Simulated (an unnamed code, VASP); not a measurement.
# Pt (210) in two plane-wave programs, part 2 of 2

Aim: how closely do two programs agree when they are given the same cell, functional and k mesh? Of the first pair: The structure shown is the start of the unnamed-code relaxation below; VASP solves that cell, so the two are compared at the walk's first step.

VASP 6.6.1 and the unnamed code.

So far: Set-up; the unnamed code: relaxation, LDA.

### Step 3. VASP: single point, LDA, start cell, pair 1

Level of this step: LDA; plane waves and PAW (Pt) (VASP).

The same cell, functional (in two slightly different forms), mesh and smearing now go to VASP, with its own data sets.

Lines of VASP's logs that name or quote its potential files are left out.

INCAR reads:

```
SYSTEM = Pt
PREC = Accurate
ENCUT = 400
EDIFF = 1E-06
NELM = 120
ISMEAR = -1
SIGMA = 0.1
LREAL = .FALSE.
ALGO = Normal
GGA = PW92
NBANDS = 68
LASPH = .TRUE.
LORBIT = 11
LWAVE = .FALSE.
LCHARG = .FALSE.
ISIF = 2
LDIPOL = .TRUE.
IDIPOL = 3
DIPOL = 0.5 0.5 0.5
LVHAR = .TRUE.
GGA_COMPAT = .FALSE.
NELMDL = -8
KPAR = 2
```

POSCAR reads:

```
Pt
1.0
    3.9200000000      0.0000000000      0.0000000000
   -1.9600000000      4.3826932400      0.0000000000
    0.0000000000      0.0000000000     25.7653864718
Pt
11
Direct
    0.1000000402      0.2000000803      0.3298999613
    0.8000000201      0.6000000402      0.3639199633
    0.5000000571      0.0000001141      0.3979399654
    0.2000000233      0.4000000466      0.4319599674
    0.9000000603      0.8000001205      0.4659799888
    0.6000000402      0.2000000803      0.4999999909
    0.3000000201      0.6000000402      0.5340199929
    0.0000000571      0.0000001141      0.5680400143
    0.7000000233      0.4000000466      0.6020600163
    0.4000000603      0.8000001205      0.6360800184
    0.1000000402      0.2000000803      0.6701000204
```

KPOINTS reads:

```
Automatic mesh
0
Gamma
8 6 1
0 0 0
```

Potentials, in the order of the species: Pt (LDA family, release 64).

Run with:

```bash
$ mpirun -np 2 vasp_std
```

Numbers of over 12 decimals in the logs are rounded to 6 here.

Log:

```text
[banner, memory and clock lines left out]
running    2 mpi-ranks, on    1 nodes
 distrk:  each k-point on    1 cores,    2 groups
 distr:  one band on    1 cores,    1 groups

 POSCAR found type information on POSCAR Pt
 POSCAR found :  1 types and      11 ions
|                                                                             |
|               ----> ADVICE to this user running VASP <----                  |
|                                                                             |
|     You enforced a specific xc type in the INCAR file but a different       |
|     [... a line on the potential file left out ...]
|     I HOPE YOU KNOW WHAT YOU ARE DOING!                                     |
|                                                                             |

 LDA part: xc-table for (Slater(with rela. corr.)+PW92), standard interpolation
|                                                                             |
|           W    W    AA    RRRRR   N    N  II  N    N   GGGG   !!!           |
|           W    W   A  A   R    R  NN   N  II  NN   N  G    G  !!!           |
|           W    W  A    A  R    R  N N  N  II  N N  N  G       !!!           |
|           W WW W  AAAAAA  RRRRR   N  N N  II  N  N N  G  GGG   !            |
|           WW  WW  A    A  R   R   N   NN  II  N   NN  G    G                |
|           W    W  A    A  R    R  N    N  II  N    N   GGGG   !!!           |
|                                                                             |
|     Your reciprocal lattice and k-lattice belong to different lattice       |
|     classes:                                                                |
|                                                                             |
|        The reciprocal lattice is base centered orthorhombic,                |
|        whereas your k-lattice is simple monoclinic.                         |
|                                                                             |
|     Results are often still useful ...                                      |
|                                                                             |

 POSCAR, INCAR and KPOINTS ok, starting setup
 FFT: planning ... GRIDC
 FFT: planning ... GRID_SOFT
 FFT: planning ... GRID
 WAVECAR not read
 entering main loop
       N       E                     dE             d eps       ncg     rms          rms(c)
DAV:   1     0.660686839079E+03    0.66069E+03   -0.43009E+04  3272   0.113E+03
DAV:   2    -0.367068352411E+02   -0.69739E+03   -0.64387E+03  3964   0.260E+02
DAV:   3    -0.801057635808E+02   -0.43399E+02   -0.39370E+02  3872   0.607E+01
DAV:   4    -0.816101701054E+02   -0.15044E+01   -0.14608E+01  4204   0.111E+01
DAV:   5    -0.816484505331E+02   -0.38280E-01   -0.38226E-01  3920   0.178E+00
DAV:   6    -0.816502101405E+02   -0.17596E-02   -0.17594E-02  4432   0.358E-01
DAV:   7    -0.816502554349E+02   -0.45294E-04   -0.45293E-04  3948   0.567E-02
DAV:   8    -0.816502573531E+02   -0.19182E-05   -0.19182E-05  3812   0.108E-02    0.373E+01
DAV:   9    -0.825771970666E+02   -0.92694E+00   -0.22845E+01  3620   0.271E+01    0.353E+01
DAV:  10    -0.855861448981E+02   -0.30089E+01   -0.52514E+01  3652   0.423E+01    0.247E+01
DAV:  11    -0.821849097741E+02    0.34012E+01   -0.15350E+01  3528   0.285E+01    0.176E+01
DAV:  12    -0.776435374080E+02    0.45414E+01   -0.88149E+00  3352   0.201E+01    0.758E+00
DAV:  13    -0.769866147714E+02    0.65692E+00   -0.36091E+00  3504   0.119E+01    0.548E+00
DAV:  14    -0.768770799388E+02    0.10953E+00   -0.82505E-01  3412   0.595E+00    0.318E+00
[...]
DAV:  26    -0.768341468518E+02   -0.37898E-04   -0.33623E-06  2524   0.621E-03    0.702E-03
DAV:  27    -0.768341553572E+02   -0.85053E-05   -0.76649E-07  2324   0.431E-03    0.324E-03
DAV:  28    -0.768341638383E+02   -0.84811E-05   -0.77269E-07  2304   0.289E-03    0.182E-03
DAV:  29    -0.768341690049E+02   -0.51666E-05   -0.23094E-07  2152   0.105E-03    0.141E-03
DAV:  30    -0.768341715762E+02   -0.25714E-05   -0.19637E-07  2148   0.961E-04    0.167E-03
DAV:  31    -0.768341743910E+02   -0.28147E-05   -0.91801E-08  2020   0.950E-04    0.804E-04
DAV:  32    -0.768341763595E+02   -0.19686E-05   -0.94408E-08  2100   0.116E-03    0.755E-04
DAV:  33    -0.768341769114E+02   -0.55191E-06   -0.33604E-08  2012   0.692E-04
   1 F= -.76834177E+02 E0= -.76508898E+02  d E =-.650559E+00
```

OUTCAR, selected parts (step 3):

```text
ion  position               nearest neighbor table
   1  0.100  0.200  0.330-   4 2.77   3 2.77   3 2.77   2 2.77   2 2.77   2 2.77
   2  0.800  0.600  0.364-   3 2.77   4 2.77   4 2.77   1 2.77   1 2.77   1 2.77   3 2.77   3 2.77
                             5 2.77
   3  0.500  0.000  0.398-   2 2.77   4 2.77   4 2.77   1 2.77   1 2.77   6 2.77   5 2.77   5 2.77
                             2 2.77   2 2.77   4 2.77
   4  0.200  0.400  0.432-   1 2.77   3 2.77   3 2.77   2 2.77   2 2.77   5 2.77   7 2.77   6 2.77
                             6 2.77   3 2.77   5 2.77   5 2.77
   5  0.900  0.800  0.466-   4 2.77   6 2.77   6 2.77   7 2.77   7 2.77   8 2.77   3 2.77   3 2.77
                             6 2.77   2 2.77   4 2.77   4 2.77
   6  0.600  0.200  0.500-   7 2.77   7 2.77   5 2.77   5 2.77   9 2.77   3 2.77   8 2.77   8 2.77
                             4 2.77   4 2.77   7 2.77   5 2.77
   7  0.300  0.600  0.534-   8 2.77   6 2.77   6 2.77   5 2.77   5 2.77   4 2.77   9 2.77   9 2.77
                             6 2.77  10 2.77   8 2.77   8 2.77
   8  0.000  0.000  0.568-  11 2.77   9 2.77   9 2.77  10 2.77  10 2.77   7 2.77   5 2.77   6 2.77
                             6 2.77   9 2.77   7 2.77   7 2.77
   9  0.700  0.400  0.602-  10 2.77   8 2.77   8 2.77  11 2.77  11 2.77   6 2.77   7 2.77   7 2.77
                            10 2.77  10 2.77   8 2.77
  10  0.400  0.800  0.636-   9 2.77   8 2.77   8 2.77  11 2.77  11 2.77  11 2.77   9 2.77   9 2.77
                             7 2.77
  11  0.100  0.200  0.670-   8 2.77   9 2.77   9 2.77  10 2.77  10 2.77  10 2.77

  LATTYP: Found a base centered orthorhombic cell.
 ALAT       =     3.9200000000
 B/A-ratio  =     2.2360679796
 C/A-ratio  =     6.5728026714

 Subroutine GETGRP returns: Found  4 space group operations
 (whereof  2 operations were pure point group operations)

The static configuration has the point symmetry C_1h.
 The point group associated with its full space group is C_2h.

 Found     24 irreducible k-points:

   k-points           NKPTS =     24   k-points in BZ     NKDIM =     24   number of bands    NBANDS=     68

   dimension x,y,z NGX =    28 NGY =   32 NGZ =  168
   dimension x,y,z NGXF=    56 NGYF=   64 NGZF=  336

   ENCUT  =  400.0 eV  29.40 Ry    5.42 a.u.   6.39  7.83 42.02*2*pi/ulx,y,z

   NELECT =     110.0000    total number of electrons

 k-points in reciprocal lattice and weights: Automatic mesh
   0.00000000  0.00000000  0.00000000       0.021
   0.12500000  0.00000000  0.00000000       0.042
   0.25000000  0.00000000  0.00000000       0.042
   0.37500000 -0.00000000  0.00000000       0.042
   0.50000000  0.00000000  0.00000000       0.042
   0.00000000  0.16666667  0.00000000       0.042
   0.12500000  0.16666667  0.00000000       0.042
   0.25000000  0.16666667  0.00000000       0.042
   0.37500000  0.16666667  0.00000000       0.042
[...]
0.25000000  0.50000000  0.00000000       0.042
   0.37500000  0.50000000  0.00000000       0.042

 dipolmoment           0.000000      0.000000      0.000018 electrons x Angstroem

 average (electrostatic) potential at core
       1 -72.5176       2 -73.1178       3 -73.4394       4 -73.5340       5 -73.5730
       6 -73.5228       7 -73.5729       8 -73.5340       9 -73.4393      10 -73.1177
      11 -72.5174

 E-fermi :   0.6364

 k-point     1 :       0.0000    0.0000    0.0000
  band No.  band energies     occupation
    ...
     51       0.1801      1.97937
     52       0.4741      1.67050
     53       0.4992      1.59539
     54       0.5472      1.41889
     55       0.7246      0.58586
     56       0.7528      0.47586
     57       0.8754      0.16787
     58       1.0945      0.02028
     59       1.1343      0.01367
     60       2.2568      0.00000
    ...

 k-point     2 :       0.1250    0.0000    0.0000
  band No.  band energies     occupation
    ...
     52       0.3013      1.93230
     53       0.4301      1.77458
     54       0.5080      1.56647
     55       0.6213      1.07562
     56       0.7224      0.59506
     57       0.7480      0.49363
     58       0.8839      0.15528
     59       0.9929      0.05506
     60       2.4010      0.00000
     61       3.8093      0.00000
    ...

 k-point     3 :       0.2500    0.0000    0.0000
  band No.  band energies     occupation
    ...
     53       0.3823      1.85393
     54       0.4500      1.73172
     55       0.5679      1.33006
     56       0.6427      0.96897
     57       0.7172      0.61683
     58       0.8186      0.27843
     59       1.1880      0.00802
     60       2.8860      0.00000
     61       3.6843      0.00000
     62       3.8293      0.00000
    ...

  Total      -15.3604941    -17.1957859     -9.6267018      0.0000000      0.3792561      0.0000000
  in kB      -55.5970779    -62.2398888    -34.8437027      0.0000000      1.3727117      0.0000000
  external PRESSURE =     -50.8935565 kB  Pullay stress =       0.0000000 kB

  energy-cutoff  :      400.00
  volume of cell :      442.65
      direct lattice vectors                 reciprocal lattice vectors
     3.920000000  0.000000000  0.000000000     0.255102041  0.114085101  0.000000000
    -1.960000000  4.382693240  0.000000000     0.000000000  0.228170202  0.000000000
     0.000000000  0.000000000 25.765386472     0.000000000  0.000000000  0.038811760

 POSITION                                       TOTAL-FORCE (eV/Angst)
 -----------------------------------------------------------------------------------
      0.00000      0.87654      8.50000         0.000000      0.156204      1.908213
      1.96000      2.62962      9.37654         0.000000     -0.155024     -0.287707
      1.96000      0.00000     10.25308        -0.000000     -0.140551     -0.969535
      0.00000      1.75308     11.12962         0.000000     -0.025069     -0.104109
      1.96000      3.50616     12.00615         0.000000      0.096800      0.141064
      1.96000      0.87654     12.88269         0.000000      0.000000      0.000000
      0.00000      2.62962     13.75923         0.000000     -0.096800     -0.141064
      0.00000      0.00000     14.63577         0.000000      0.025069      0.104109
      1.96000      1.75308     15.51231         0.000000      0.140551      0.969535
      0.00000      3.50616     16.38885        -0.000000      0.155024      0.287707
      0.00000      0.87654     17.26539         0.000000     -0.156204     -1.908213
 -----------------------------------------------------------------------------------
    total drift:                               -0.000000      0.000031      0.002608

  FREE ENERGIE OF THE ION-ELECTRON SYSTEM (eV)
  ---------------------------------------------------
  free  energy   TOTEN  =       -76.8341769114 eV

  energy  without entropy=      -76.1836181785  energy(sigma->0) =      -76.50889754

 vacuum level on the upper side and lower side of the slab         6.194         6.194

 total charge
# of ion       s       p       d       tot
------------------------------------------
    1        0.595   0.290   8.092   8.977
    2        0.631   0.478   8.003   9.112
    3        0.636   0.569   8.014   9.219
    4        0.637   0.602   8.042   9.281
    5        0.641   0.608   8.045   9.295
    6        0.637   0.608   8.055   9.300
    7        0.641   0.608   8.045   9.295
    8        0.637   0.602   8.042   9.281
    9        0.636   0.569   8.014   9.219
   10        0.631   0.478   8.003   9.112
   11        0.595   0.290   8.092   8.977
--------------------------------------------------
tot          6.918   5.704  88.448 101.069

[... 3 further parts left out ...]
```

### Step 4. Side by side

Known differences besides the potentials themselves: the data sets hold 198 valence electrons in the unnamed code (on its default PAW (the set named soft_2) files) and 110 in VASP; the cutoff is 420 eV in the unnamed code and 400 eV in VASP; VASP's log shows a relativistic correction to its local exchange, the unnamed code's none. Total energies have different zeros and are not compared.

Forces on 8 of the 11 atoms, those with the largest forces and the largest differences (eV/Å; atoms numbered as in POSCAR):

| atom | unnamed code x, y, z | VASP x, y, z |
| --- | --- | --- |
| Pt1 | 0.002, 0.157, 1.955 | 0.000, 0.156, 1.908 |
| Pt2 | -0.002, -0.164, -0.281 | 0.000, -0.155, -0.288 |
| Pt3 | 0.000, -0.140, -0.976 | 0.000, -0.141, -0.970 |
| Pt5 | -0.015, 0.099, 0.146 | 0.000, 0.097, 0.141 |
| Pt7 | 0.015, -0.099, -0.146 | 0.000, -0.097, -0.141 |
| Pt9 | 0.000, 0.140, 0.976 | 0.000, 0.141, 0.970 |
| Pt10 | 0.002, 0.164, 0.281 | 0.000, 0.155, 0.288 |
| Pt11 | -0.002, -0.157, -1.955 | 0.000, -0.156, -1.908 |

The forces differ by 13 meV/Å r.m.s., which is 2.4 % of the r.m.s. force of 0.538 eV/Å (both taken over all components). Where the cell holds vacuum, a pressure given here is an average over it and none of the material.

### Step 5. The unnamed code: relaxation, LDA

This run makes the geometry at which the two programs are then compared.

The structure compared here is the end of the unnamed-code relaxation.

This is the run of step 2 again, met here at its other cell.

### Step 6. VASP: single point, LDA, relaxed atoms in a fixed cell, pair 2

The same cell, functional (in two slightly different forms), mesh and smearing now go to VASP, with its own data sets.

Changes to INCAR since step 3:

```diff
@@ -18,3 +18,3 @@
 IDIPOL = 3
-DIPOL = 0.5 0.5 0.5
+DIPOL = 0.5 0.5 0.497
 LVHAR = .TRUE.
```

POSCAR reads:

```
Pt
1.0
    3.9200000000      0.0000000000      0.0000000000
   -1.9600000000      4.3826932400      0.0000000000
    0.0000000000      0.0000000000     25.7653864718
Pt
11
Direct
    0.1000000000      0.2000000000      0.3298999613
    0.8000000000      0.6000000000      0.3639199690
    0.5000000000      0.0000000000      0.3979399768
    0.2025233847      0.4047620183      0.4300043002
    0.9064672025      0.8131619366      0.4643723681
    0.6092679169      0.2186550892      0.4982589461
    0.3061316490      0.6118426061      0.5307311492
    0.0083789104      0.0171025323      0.5623116479
    0.7214681052      0.4432208804      0.6016745211
    0.4157625548      0.8315971817      0.6325442827
    0.1095217182      0.2196110330      0.6572444907
```

KPOINTS is that of step 3.

Run with:

```bash
$ mpirun -np 2 vasp_std
```

Log:

```text
[banner, memory and clock lines left out]
running    2 mpi-ranks, on    1 nodes
[...]
[... a notice as in an earlier step ...]

 LDA part: xc-table for (Slater(with rela. corr.)+PW92), standard interpolation
 [... a notice as in an earlier step ...]

 POSCAR, INCAR and KPOINTS ok, starting setup
[...]
entering main loop
       N       E                     dE             d eps       ncg     rms          rms(c)
DAV:   1     0.668484109307E+03    0.66848E+03   -0.43093E+04  3552   0.113E+03
DAV:   2    -0.373271099289E+02   -0.70581E+03   -0.65469E+03  4388   0.262E+02
DAV:   3    -0.805272169177E+02   -0.43200E+02   -0.39444E+02  4120   0.612E+01
DAV:   4    -0.819035335064E+02   -0.13763E+01   -0.13435E+01  4520   0.109E+01
[...]
DAV:  44    -0.771579032618E+02   -0.33799E-05   -0.54197E-07  2328   0.293E-03    0.144E-03
DAV:  45    -0.771579053534E+02   -0.20916E-05   -0.16030E-07  2284   0.142E-03    0.966E-04
DAV:  46    -0.771579059378E+02   -0.58443E-06   -0.75829E-08  2192   0.810E-04
   1 F= -.77157906E+02 E0= -.76851756E+02  d E =-.612300E+00
```

From OUTCAR (step 6):

```text
  Total       -8.7625344    -11.7708861     -2.4138685     -0.0411138     -0.2155644      0.0001106
  in kB      -31.7158616    -42.6045457     -8.7369607     -0.1488106     -0.7802322      0.0004004
  external PRESSURE =     -27.6857894 kB  Pullay stress =       0.0000000 kB

 POSITION                                       TOTAL-FORCE (eV/Angst)
 -----------------------------------------------------------------------------------
      0.00000      0.87654      8.50000         0.002712      0.127269      1.756170
      1.96000      2.62962      9.37654        -0.003667     -0.068108     -0.517983
      1.96000      0.00000     10.25308         0.000618     -0.046273     -1.287611
      0.00056      1.77395     11.07923        -0.000077     -0.002094     -0.003401
      1.95955      3.56384     11.96473        -0.000871     -0.007301      0.000436
      1.95977      0.95830     12.83783         0.000266     -0.001817     -0.007775
      0.00082      2.68152     13.67449         0.000535      0.005626      0.002037
     -0.00068      0.07496     14.48818         0.000528      0.006192      0.006968
      1.95944      1.94250     15.50238        -0.000092     -0.003252      0.001319
     -0.00014      3.64464     16.29775        -0.000071     -0.004128      0.011870
     -0.00111      0.96249     16.93416         0.000119     -0.006114      0.037968
 -----------------------------------------------------------------------------------
    total drift:                                0.000380      0.000249      0.000072

  FREE ENERGIE OF THE ION-ELECTRON SYSTEM (eV)
  ---------------------------------------------------
  free  energy   TOTEN  =       -77.1579059378 eV

  energy  without entropy=      -76.5456060809  energy(sigma->0) =      -76.85175601

[... 1 part as in an earlier step ...]

[... 2 further parts left out ...]
[key lines of the parts left out:]
E-fermi :   0.6638
```

### Step 7. Differences

What differs besides the data sets and the points named for the pairs above, as far as they apply: the data sets hold 198 valence electrons in the unnamed code (on its default PAW (the set named soft_2) files) and 110 in VASP. Total energies have different zeros and are not compared.

Compared:

| quantity | unnamed code | VASP | difference |
| --- | --- | --- | --- |
| work function, lower of the two faces (eV) | 5.51 | 5.50 | +0.01 |
| work function, higher of the two faces (eV) | 5.62 | 5.61 | +0.01 |

Forces on 7 of the 11 atoms, those with the largest forces and the largest differences (eV/Å; atoms numbered as in POSCAR):

| atom | unnamed code x, y, z | VASP x, y, z |
| --- | --- | --- |
| Pt1 | 0.003, 0.130, 1.805 | 0.003, 0.127, 1.756 |
| Pt2 | -0.003, -0.076, -0.509 | -0.004, -0.068, -0.518 |
| Pt3 | 0.001, -0.048, -1.294 | 0.001, -0.046, -1.288 |
| Pt6 | 0.000, 0.001, -0.009 | 0.000, -0.002, -0.008 |
| Pt8 | 0.000, 0.001, 0.002 | 0.001, 0.006, 0.007 |
| Pt10 | 0.000, 0.004, 0.003 | 0.000, -0.004, 0.012 |
| Pt11 | 0.000, -0.007, -0.011 | 0.000, -0.006, 0.038 |

The forces differ by 13 meV/Å r.m.s., which is 3.3 % of the r.m.s. force of 0.391 eV/Å (both taken over all components). Where the cell holds vacuum, a pressure given here is an average over it and none of the material.

### Step 8. What the set-up changes

Further runs change the set-up of one program: the unnamed code's method, potentials or start, or VASP's data sets, cutoff or form of LDA. The table gives the unnamed code less VASP for each quantity, since a change that brings one quantity closer may part another.

| run | r.m.s. force difference (meV/Å) | work function, lower of the two faces (eV) | work function, higher of the two faces (eV) |
| --- | --- | --- | --- |
| as above | 13 | 0.012 | 0.0095 |
| VASP with the data sets Pt_sv_GW and a cutoff of 430 eV | 25 | 0.022 | 0.032 |

### Step 9. What came out

| Property | Result |
| --- | --- |
| r.m.s. force difference (single point, LDA, start cell, pair 1) | 2.4 % of the r.m.s. force |
| r.m.s. force difference (single point, LDA, relaxed atoms in a fixed cell, pair 2) | 3.3 % of the r.m.s. force |

In words: The r.m.s. force difference is 3.3 % of the r.m.s. force (single point, LDA, relaxed atoms in a fixed cell, pair 2), beyond the 3 % picked in this series as the mark of a large difference. The data sets hold unlike numbers of valence electrons (198 in the unnamed code and 110 in VASP), so part of the differences may come from the potentials. Single point, LDA, relaxed atoms in a fixed cell, pair 2, VASP with the data sets Pt_sv_GW and a cutoff of 430 eV: r.m.s. force difference goes from 13 to 25 meV/Å; the difference in work function, lower of the two faces goes from 0.012 to 0.022 eV; the difference in work function, higher of the two faces goes from 0.0095 to 0.032 eV. How closely two codes agree says nothing of how well the functional describes the real material.

[Lines on the potential files, build, host, timing and source positions are cut from VASP's logs without a mark.]

[Logs are printed without paths, hosts, clocks, repeated set-up lines and the standing remarks that a program may print on its own settings, such as how far it seeks lower states.]

[Hosts, paths, dates, database ids (printed as entryN), source tags and the programs' standing remarks are cut or masked in the printed files.]

[VASP runs that did not converge can be left out without a line of their own.]
